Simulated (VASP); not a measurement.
Data:

```yaml
crystal:
  lattice:
    - [0.00000, 3.09633, 3.09633]
    - [3.09633, 0.00000, 3.09633]
    - [3.09633, 3.09633, 0.00000]
  atoms:
    - { symbol: Hg, position: [0.99102, 0.99100, 0.00646] }
    - { symbol: Se, position: [0.75898, 0.75900, 0.74354] }
```

Level of theory: PBE GGA, VASP's PBE PAW potentials (set 64) (plane waves; VASP 6.6.1). Settings: 300 eV cut-off, 6×6×6 Γ-centred mesh, Gaussian smearing of 0.10 eV, potentials Hg Se.

### Question
What does the run give for the energy per atom (σ→0), pressure?

### Answer

The energy per atom (σ→0) is -2.023 eV/atom and the pressure is 1.71 GPa.

Total energies compare only between runs with the same potentials, cut-off and functional.

The structure comes from a computed database's HgSe entry; how it stands against other phases isn't given here. The cell was not relaxed at this level.
